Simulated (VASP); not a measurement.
# CrSBr (Pmmn): band edges, masses and strain, part 5 of 9

Wanted: where the band edges of CrSBr lie, how heavy the carriers are and how strain moves the gap. The start is a computed cell from the Materials Project.

VASP 6.6.1; LDA, spin-polarised from a ferromagnetic start; plane waves and PAW (Cr_pv, S, Br).

Still holding for the runs below: The magnetic state follows from one typed start and may not be the lowest.

So far, least gap on mesh and path (eV): step 3 (bands on a dense mesh) 0.120; step 4 (k-mesh 8×6×4, points per path segment 16) 0.120.

### Step 6. Bands of the strained cell, strain hydrostatic -0.5 %

The gap is read at the strained, relaxed geometry.

INCAR reads:

```
SYSTEM = CrSBr
PREC = Accurate
ENCUT = 400
EDIFF = 1E-06
NELM = 100
ISMEAR = 0
SIGMA = 0.02
LREAL = .FALSE.
ALGO = Normal
GGA = CA
NBANDS = 44
ISPIN = 2
MAGMOM = 3 3 0 0 0 0
LMAXMIX = 4
LORBIT = 11
LWAVE = .FALSE.
LCHARG = .FALSE.
KPAR = 4
ISIF = 2
```

POSCAR reads:

```
CrSBr
1.0
    3.5227537200      0.0000000000      0.0000000000
    0.0000000000      4.7316946400      0.0000000000
    0.0000000000      0.0000000000      8.3520717900
Cr S Br
2 2 2
Direct
    0.5000000000      0.0000000000      0.8819971826
    0.0000000000      0.5000000000      0.1180028174
    0.5000000000      0.5000000000      0.9331355684
    0.0000000000      0.0000000000      0.0668644316
    0.0000000000      0.0000000000      0.6731920807
    0.5000000000      0.5000000000      0.3268079193
```

KPOINTS reads:

```
Automatic mesh
0
Gamma
8 6 4
0 0 0
```

KPOINTS_OPT reads:

```
Line mode
16
Line-mode
Reciprocal
  0.00000000   0.00000000   0.00000000 GAMMA
  0.50000000   0.00000000   0.00000000 X

  0.50000000   0.00000000   0.00000000 X
  0.50000000   0.50000000   0.00000000 S

  0.50000000   0.50000000   0.00000000 S
  0.00000000   0.50000000   0.00000000 Y

  0.00000000   0.50000000   0.00000000 Y
  0.00000000   0.00000000   0.00000000 GAMMA

  0.00000000   0.00000000   0.00000000 GAMMA
  0.00000000   0.00000000   0.50000000 Z

  0.00000000   0.00000000   0.50000000 Z
  0.50000000   0.00000000   0.50000000 U

  0.50000000   0.00000000   0.50000000 U
  0.50000000   0.50000000   0.50000000 R

  0.50000000   0.50000000   0.50000000 R
  0.00000000   0.50000000   0.50000000 T

  0.00000000   0.50000000   0.50000000 T
  0.00000000   0.00000000   0.50000000 Z

  0.00000000   0.50000000   0.00000000 Y
  0.00000000   0.50000000   0.50000000 T

  0.50000000   0.00000000   0.50000000 U
  0.50000000   0.00000000   0.00000000 X

  0.50000000   0.50000000   0.00000000 S
  0.50000000   0.50000000   0.50000000 R
```

Potentials, in the order of the species: Cr_pv, S and Br (LDA family, release 64).

Command:

```bash
mpirun -np 4 vasp_std
```

The log of the run:

```text
[... set-up lines as in an earlier step ...]
 entering main loop
       N       E                     dE             d eps       ncg     rms          rms(c)
DAV:   1     0.399143970892E+03    0.39914E+03   -0.21428E+04 11488   0.873E+02
DAV:   2    -0.993755653377E+01   -0.40908E+03   -0.38426E+03 11504   0.266E+02
DAV:   3    -0.415069029729E+02   -0.31569E+02   -0.31107E+02 12624   0.796E+01
DAV:   4    -0.421223518589E+02   -0.61545E+00   -0.61328E+00 12572   0.114E+01
DAV:   5    -0.421444403689E+02   -0.22089E-01   -0.22022E-01 16620   0.184E+00    0.187E+01
DAV:   6    -0.406943788242E+02    0.14501E+01   -0.21463E+01 12664   0.383E+01    0.179E+01
DAV:   7    -0.386442417779E+02    0.20501E+01   -0.12789E+01 12520   0.328E+01    0.747E+00
DAV:   8    -0.385186725357E+02    0.12557E+00   -0.95795E-01 13024   0.522E+00    0.316E+00
DAV:   9    -0.385105965599E+02    0.80760E-02   -0.12827E-01 14164   0.255E+00    0.120E+00
DAV:  10    -0.385020994964E+02    0.84971E-02   -0.45458E-02 12260   0.172E+00    0.442E-01
DAV:  11    -0.385020688346E+02    0.30662E-04   -0.27874E-03 12604   0.235E-01    0.207E-01
DAV:  12    -0.385020972617E+02   -0.28427E-04   -0.32336E-04 13228   0.809E-02    0.115E-01
DAV:  13    -0.385020903879E+02    0.68738E-05   -0.39629E-05 12908   0.367E-02    0.466E-02
DAV:  14    -0.385020869554E+02    0.34325E-05   -0.18187E-05 12888   0.186E-02    0.164E-02
DAV:  15    -0.385020876291E+02   -0.67373E-06   -0.38236E-06 11476   0.784E-03
   1 F= -.38502088E+02 E0= -.38502088E+02  d E =-.246613E-08  mag=     6.0000
 Start KPOINTS_OPT (optional k-point list driver)
k-point batch [1-60\192]
       N       E                     dE             ncg
DAV:   1    -0.750717224663E+04   -0.67035E+05    11616
DAV:   2    -0.311221680554E+05   -0.23615E+05    11664
DAV:   3    -0.328310347485E+05   -0.17089E+04    12720
DAV:   4    -0.328654205229E+05   -0.34386E+02    12924
DAV:   5    -0.328664354650E+05   -0.10149E+01    14324
DAV:   6    -0.328664488644E+05   -0.13399E-01    12096
DAV:   7    -0.328664491749E+05   -0.31053E-03    12580
DAV:   8    -0.328664491845E+05   -0.96247E-05    10516
DAV:   9    -0.328664491851E+05   -0.62108E-06     8788
[...]
k-point batch [181-192\192]
       N       E                     dE             ncg
DAV:   1     0.458827424826E+05   -0.20313E+05     2320
DAV:   2     0.412715525036E+05   -0.46112E+04     2352
DAV:   3     0.409496957606E+05   -0.32186E+03     2532
DAV:   4     0.409435247413E+05   -0.61710E+01     2560
DAV:   5     0.409433566404E+05   -0.16810E+00     2940
DAV:   6     0.409433547921E+05   -0.18484E-02     2468
DAV:   7     0.409433547494E+05   -0.42642E-04     2456
DAV:   8     0.409433547481E+05   -0.12754E-05     2076
DAV:   9     0.409433547480E+05   -0.11551E-06     1732
```

Elapsed: 2.1 min, on 4 MPI ranks of Intel Xeon 6975P-C (Granite Rapids), shared host; peak memory 2.7 GiB.

OUTCAR, selected parts (step 6):

```text
   NELECT =      50.0000    total number of electrons

 E-fermi :   3.3001

 spin component 1
 k-point     1 :       0.0000    0.0000    0.0000
  band No.  band energies     occupation
    ...
     24       2.1417      1.00000
     25       2.1541      1.00000
     26       2.1920      1.00000
     27       2.8536      1.00000
     28       3.0663      1.00000
     29       3.4724      0.00000
     30       3.5298      0.00000
     31       4.9396      0.00000
     32       5.0937      0.00000
     33       7.0635      0.00000
    ...

 k-point     2 :       0.1250    0.0000    0.0000
  band No.  band energies     occupation
    ...
     24       2.1814      1.00000
     25       2.4056      1.00000
     26       2.4205      1.00000
     27       2.8614      1.00000
     28       3.0026      1.00000
     29       3.4965      0.00000
     30       3.5256      0.00000
     31       4.5746      0.00000
     32       4.7683      0.00000
     33       7.0668      0.00000
    ...

  Total       -2.9236656     -3.9833978     -1.1091529      0.0000000      0.0000000      0.0000000
  in kB      -33.6469012    -45.8427912    -12.7646464      0.0000000      0.0000000      0.0000000
  external PRESSURE =     -30.7514463 kB  Pullay stress =       0.0000000 kB

 POSITION                                       TOTAL-FORCE (eV/Angst)
 -----------------------------------------------------------------------------------
      1.76138      0.00000      7.36650         0.000000      0.000000     -0.000325
      0.00000      2.36585      0.98557         0.000000      0.000000      0.000325
      1.76138      2.36585      7.79362         0.000000      0.000000     -0.000862
      0.00000      0.00000      0.55846         0.000000      0.000000      0.000862
      0.00000      0.00000      5.62255         0.000000      0.000000      0.000889
      1.76138      2.36585      2.72952         0.000000      0.000000     -0.000889
 -----------------------------------------------------------------------------------
    total drift:                                0.000000     -0.000000     -0.000000

  FREE ENERGIE OF THE ION-ELECTRON SYSTEM (eV)
  ---------------------------------------------------
  free  energy   TOTEN  =       -38.5020876291 eV

  energy  without entropy=      -38.5020876267  energy(sigma->0) =      -38.50208763

 magnetization (x)
# of ion       s       p       d       tot
------------------------------------------
    1        0.039   0.030   2.765   2.835
    2        0.039   0.030   2.765   2.835
    3       -0.005  -0.081   0.000  -0.086
    4       -0.005  -0.081   0.000  -0.086
    5        0.001   0.021   0.007   0.029
    6        0.001   0.021   0.007   0.029
--------------------------------------------------
tot          0.071  -0.060   5.544   5.556

[... 8 parts as in an earlier step ...]

[... 14 further parts left out ...]
```

This step gave:

* SCF cycles: 15
* bands: 44
* Fermi energy: 3.300 eV
* pressure: -3.075 GPa
* least gap on mesh and path: 0.1268 eV
* least direct gap on mesh and path: 0.1270 eV

Spin up. Electronic bands along the path, in eV, zero at the valence-band top; v1 is the highest filled band, c1 the lowest empty one:

```csv
point,v4,v3,v2,v1,c1,c2,c3,c4
Γ,-1.08,-1.04,-0.38,-0.17,0.24,0.29,1.70,1.86
0.47 of the way,-0.71,-0.69,-0.39,-0.35,0.24,0.25,1.23,1.24
X,-0.94,-0.94,-0.54,-0.54,0.19,0.19,1.62,1.62
0.47 of the way,-0.91,-0.91,-0.66,-0.66,1.23,1.23,1.69,1.69
S,-0.90,-0.90,-0.57,-0.57,1.79,1.79,2.26,2.26
0.53 of the way,-0.71,-0.71,-0.51,-0.51,1.35,1.35,2.34,2.34
Y,-0.70,-0.70,-0.46,-0.46,2.01,2.01,2.19,2.19
0.47 of the way,-0.91,-0.76,-0.64,-0.62,1.23,1.83,1.96,1.98
Γ,-1.08,-1.04,-0.38,-0.17,0.24,0.29,1.70,1.86
0.47 of the way,-1.08,-1.08,-0.48,-0.08,0.16,0.37,1.73,1.85
Z,-1.11,-1.08,-0.56,0.00,0.13,0.40,1.80,1.81
0.47 of the way,-0.74,-0.51,-0.48,-0.29,0.24,0.29,0.85,1.23
U,-0.94,-0.94,-0.53,-0.53,0.20,0.20,1.61,1.61
0.53 of the way,-0.91,-0.91,-0.67,-0.67,1.35,1.35,1.73,1.73
R,-0.91,-0.91,-0.62,-0.62,1.69,1.69,2.18,2.18
0.53 of the way,-0.62,-0.62,-0.44,-0.44,1.40,1.40,2.37,2.37
T,-0.71,-0.71,-0.55,-0.55,2.00,2.00,2.10,2.10
0.53 of the way,-0.84,-0.84,-0.74,-0.64,0.99,1.86,1.92,1.93
Z,-1.11,-1.08,-0.56,0.00,0.13,0.40,1.80,1.81
jump to Y,-0.70,-0.70,-0.46,-0.46,2.01,2.01,2.19,2.19
0.47 of the way,-0.71,-0.71,-0.49,-0.49,2.01,2.01,2.15,2.15
T,-0.71,-0.71,-0.55,-0.55,2.00,2.00,2.10,2.10
jump to U,-0.94,-0.94,-0.53,-0.53,0.20,0.20,1.61,1.61
0.47 of the way,-0.94,-0.94,-0.53,-0.53,0.20,0.20,1.61,1.61
X,-0.94,-0.94,-0.54,-0.54,0.19,0.19,1.62,1.62
jump to S,-0.90,-0.90,-0.57,-0.57,1.79,1.79,2.26,2.26
```

Of the projections kept (Cr, S, Br), the largest for each band there; the rest of the weight can lie on other orbitals:

```csv
point,v4,v3,v2,v1,c1,c2,c3,c4
Γ,Cr 1.00,Cr 0.67,Cr 0.58,Cr 0.76,Cr 0.85,Cr 0.79,Cr 0.62,Cr 0.58
X,Cr 0.99,Cr 0.99,Cr 0.73,Cr 0.73,Cr 0.87,Cr 0.87,Cr 0.70,Cr 0.70
S,Cr 0.99,Cr 0.99,Cr 0.86,Cr 0.86,Cr 0.68,Cr 0.68,Cr 0.63,Cr 0.63
Y,Cr 0.80,Cr 0.80,Cr 0.84,Cr 0.84,Cr 0.61,Cr 0.61,Cr 0.64,Cr 0.64
Γ,Cr 1.00,Cr 0.67,Cr 0.58,Cr 0.76,Cr 0.85,Cr 0.79,Cr 0.62,Cr 0.58
Z,Cr 0.80,Cr 1.00,Cr 0.66,Cr 0.70,Cr 0.91,Cr 0.77,Cr 0.60,Cr 0.58
```

Spin down. Electronic bands along the path, in eV, zero at the valence-band top; v1 is the highest filled band, c1 the lowest empty one:

```csv
point,v4,v3,v2,v1,c1,c2,c3,c4
Γ,-2.40,-1.43,-0.95,-0.86,0.55,0.62,0.77,1.48
0.47 of the way,-2.56,-2.32,-1.94,-1.60,0.98,1.28,1.28,1.43
X,-2.39,-2.39,-2.14,-2.14,0.89,0.89,1.38,1.38
0.47 of the way,-2.42,-2.42,-2.13,-2.13,0.64,0.64,1.56,1.56
S,-2.83,-2.83,-2.22,-2.22,1.12,1.12,1.59,1.59
0.53 of the way,-2.39,-2.39,-2.03,-2.03,1.19,1.19,1.39,1.39
Y,-2.06,-2.06,-1.87,-1.87,0.68,0.68,1.46,1.46
0.47 of the way,-2.31,-2.08,-1.54,-1.54,0.73,0.80,1.13,1.36
Γ,-2.40,-1.43,-0.95,-0.86,0.55,0.62,0.77,1.48
0.47 of the way,-2.36,-1.69,-0.98,-0.89,0.55,0.64,0.77,1.48
Z,-2.30,-2.12,-1.01,-0.93,0.55,0.66,0.76,1.48
0.47 of the way,-2.28,-2.13,-1.94,-1.69,0.88,1.22,1.28,1.44
U,-2.38,-2.38,-2.14,-2.14,0.92,0.92,1.40,1.40
0.53 of the way,-2.55,-2.55,-2.03,-2.03,0.69,0.69,1.53,1.53
R,-2.94,-2.94,-2.12,-2.12,1.09,1.09,1.55,1.55
0.53 of the way,-2.64,-2.64,-1.83,-1.83,1.15,1.15,1.56,1.56
T,-2.05,-2.05,-1.36,-1.36,0.67,0.67,1.45,1.45
0.53 of the way,-2.26,-1.80,-1.49,-1.45,0.77,0.82,1.03,1.34
Z,-2.30,-2.12,-1.01,-0.93,0.55,0.66,0.76,1.48
jump to Y,-2.06,-2.06,-1.87,-1.87,0.68,0.68,1.46,1.46
0.47 of the way,-2.06,-2.06,-1.60,-1.60,0.68,0.68,1.46,1.46
T,-2.05,-2.05,-1.36,-1.36,0.67,0.67,1.45,1.45
jump to U,-2.38,-2.38,-2.14,-2.14,0.92,0.92,1.40,1.40
0.47 of the way,-2.38,-2.38,-2.14,-2.14,0.91,0.91,1.39,1.39
X,-2.39,-2.39,-2.14,-2.14,0.89,0.89,1.38,1.38
jump to S,-2.83,-2.83,-2.22,-2.22,1.12,1.12,1.59,1.59
```

Of the projections kept (Cr, S, Br), the largest for each band there; the rest of the weight can lie on other orbitals:

```csv
point,v4,v3,v2,v1,c1,c2,c3,c4
Γ,Br 0.77,Br 0.59,S 0.51,S 0.75,Cr 1.00,Cr 0.90,Cr 0.98,Cr 1.00
X,S 0.66,S 0.66,Br 0.85,Br 0.85,Cr 0.88,Cr 0.88,Cr 0.97,Cr 0.97
S,Br 0.34,Br 0.34,Br 0.69,Br 0.69,Cr 0.96,Cr 0.96,Cr 0.97,Cr 0.97
Y,Br 0.64,Br 0.64,Br 0.46,Br 0.46,Cr 0.93,Cr 0.93,Cr 0.94,Cr 0.94
Γ,Br 0.77,Br 0.59,S 0.51,S 0.75,Cr 1.00,Cr 0.90,Cr 0.98,Cr 1.00
Z,Br 0.76,Br 0.50,S 0.52,S 0.80,Cr 1.00,Cr 0.91,Cr 0.98,Cr 1.00
```

For the least gap on mesh and path, step 4 gave 0.120 eV; this run, with strain hydrostatic -0.5 %, gives 0.127 eV.

### Step 7. Strained cell, atoms relaxed, strain hydrostatic 0.5 %

Edit INCAR of step 6 so:

```diff
@@ -10,3 +10,3 @@
 GGA = CA
-NBANDS = 44
+NBANDS = 34
 ISPIN = 2
@@ -18,2 +18,5 @@
 KPAR = 4
+IBRION = 2
+NSW = 30
 ISIF = 2
+EDIFFG = -0.003
```

POSCAR reads:

```
CrSBr
1.0
    3.5581582800      0.0000000000      0.0000000000
    0.0000000000      4.7792493600      0.0000000000
    0.0000000000      0.0000000000      8.4360122100
Cr S Br
2 2 2
Direct
    0.5000000000      0.0000000000      0.8832352131
    0.0000000000      0.5000000000      0.1167647869
    0.5000000000      0.5000000000      0.9335756368
    0.0000000000      0.0000000000      0.0664243632
    0.0000000000      0.0000000000      0.6762294748
    0.5000000000      0.5000000000      0.3237705252
```

KPOINTS is that of step 6.

Command:

```bash
mpirun -np 4 vasp_std
```

The log of the run:

```text
[... set-up lines as in an earlier step ...]
 entering main loop
       N       E                     dE             d eps       ncg     rms          rms(c)
DAV:   1     0.400984390436E+03    0.40098E+03   -0.22258E+04  9168   0.112E+03
DAV:   2    -0.550083667587E+01   -0.40649E+03   -0.38808E+03  9182   0.321E+02
DAV:   3    -0.412224003110E+02   -0.35722E+02   -0.35124E+02  9830   0.958E+01
DAV:   4    -0.421238025757E+02   -0.90140E+00   -0.89959E+00  9490   0.151E+01
[...]
DAV:  13    -0.384152943544E+02    0.20093E-04   -0.89736E-05  9500   0.582E-02    0.640E-02
DAV:  14    -0.384152863256E+02    0.80288E-05   -0.42552E-05  9636   0.300E-02    0.233E-02
DAV:  15    -0.384152871369E+02   -0.81122E-06   -0.81090E-06  8718   0.181E-02
   1 F= -.38415287E+02 E0= -.38415287E+02  d E =-.384153E+02  mag=     6.0000
[... from here on, the cycles between the ionic steps are left out ...]
   2 F= -.38417268E+02 E0= -.38417268E+02  d E =-.198124E-02  mag=     6.0000
   3 F= -.38418340E+02 E0= -.38418340E+02  d E =-.305299E-02  mag=     6.0000
   4 F= -.38418585E+02 E0= -.38418585E+02  d E =-.245341E-03  mag=     6.0000
   5 F= -.38418965E+02 E0= -.38418965E+02  d E =-.624522E-03  mag=     6.0000
   6 F= -.38418975E+02 E0= -.38418975E+02  d E =-.634794E-03  mag=     6.0000
   7 F= -.38418975E+02 E0= -.38418975E+02  d E =-.634605E-03  mag=     6.0000
   8 F= -.38418977E+02 E0= -.38418977E+02  d E =-.197065E-05  mag=     6.0000
   9 F= -.38418984E+02 E0= -.38418983E+02  d E =-.876533E-05  mag=     6.0000
[...]
reached required accuracy - stopping structural energy minimisation
```

The job ended after 2.3 min (4 MPI ranks; peak memory 1.6 GiB; 9.3 min of CPU time).

Parts of OUTCAR (step 7):

```text
  Total       -3.9361879     -5.0931377     -1.1158579      0.0000000      0.0000000      0.0000000
  in kB      -43.9606647    -56.8818675    -12.4622750      0.0000000      0.0000000      0.0000000
  external PRESSURE =     -37.7682691 kB  Pullay stress =       0.0000000 kB

 POSITION                                       TOTAL-FORCE (eV/Angst)
 -----------------------------------------------------------------------------------
      1.77908      0.00000      7.46148         0.000000      0.000000     -0.000362
      0.00000      2.38962      0.97453         0.000000      0.000000      0.000362
      1.77908      2.38962      7.87887         0.000000      0.000000     -0.001061
      0.00000      0.00000      0.55714         0.000000      0.000000      0.001061
      0.00000      0.00000      5.72932         0.000000      0.000000     -0.000781
      1.77908      2.38962      2.70670         0.000000      0.000000      0.000781
 -----------------------------------------------------------------------------------
    total drift:                                0.000000     -0.000000     -0.000000

  FREE ENERGIE OF THE ION-ELECTRON SYSTEM (eV)
  ---------------------------------------------------
  free  energy   TOTEN  =       -38.4189835005 eV

  energy  without entropy=      -38.4189834828  energy(sigma->0) =      -38.41898349

 magnetization (x)
# of ion       s       p       d       tot
------------------------------------------
    1        0.040   0.030   2.778   2.848
    2        0.040   0.030   2.778   2.848
    3       -0.005  -0.085   0.000  -0.090
    4       -0.005  -0.085   0.000  -0.090
    5        0.001   0.016   0.007   0.024
    6        0.001   0.016   0.007   0.024
--------------------------------------------------
tot          0.071  -0.080   5.570   5.562

[... 2 parts as in an earlier step ...]

[... 2 further parts left out ...]
[key lines of the parts left out:]
E-fermi :   2.9806
```

The steps of the relaxation:

| step | energy less that of the first step (eV) | largest force (eV/Å) |
| --- | --- | --- |
| 1 | 0.0000 | 0.1260 |
| 2 | -0.0020 | 0.0840 |
| 3 | -0.0031 | 0.0374 |
| 4 | -0.0033 | 0.0291 |
| 5 | -0.0037 | 0.0114 |
| 6 | -0.0037 | 0.0110 |
| 7 | -0.0037 | 0.0102 |
| 8 | -0.0037 | 0.0100 |
| 9 | -0.0037 | 0.0011 |

The atoms that moved most (Å):

```
atom     dx     dy      dz  length
 Br5  0.000  0.000   0.025   0.025
 Br6  0.000  0.000  -0.025   0.025
 Cr1  0.000  0.000   0.010   0.010
 Cr2  0.000  0.000  -0.010   0.010
```

Final coordinates:

```cif
data_structure
_symmetry_space_group_name_H-M 'P 1'
_symmetry_Int_Tables_number 1
_cell_length_a 3.5582
_cell_length_b 4.7792
_cell_length_c 8.4360
_cell_angle_alpha 90.000
_cell_angle_beta 90.000
_cell_angle_gamma 90.000
_cell_volume 143.46
loop_
_atom_site_label
_atom_site_type_symbol
_atom_site_fract_x
_atom_site_fract_y
_atom_site_fract_z
_atom_site_occupancy
Cr1 Cr 0.50000 0.00000 0.88448 1
Cr2 Cr 0.00000 0.50000 0.11552 1
S3 S 0.50000 0.50000 0.93396 1
S4 S 0.00000 0.00000 0.06604 1
Br5 Br 0.00000 0.00000 0.67915 1
Br6 Br 0.50000 0.50000 0.32085 1
```

The relaxation ends 0.6 meV an atom lower, with a largest force of 0.0011 eV/Å.

(Continued in part 6 of 9.)

[Lines on the potential files, build, host, timing and source positions are cut from VASP's logs without a mark.]

[Logs are printed without paths, hosts, clocks, repeated set-up lines and the standing remarks that a program may print on its own settings, such as how far it seeks lower states.]

[Hosts, paths, dates, database ids (printed as entryN), source tags and the programs' standing remarks are cut or masked in the printed files.]

[In band tables of VASP the shares of atoms and orbitals are scaled to a sum of 1 inside the atoms' spheres.]

[Gaps and slopes under strain along one axis are those of the sampled path and mesh points; where strain splits equal valleys, another of them can be the edge.]
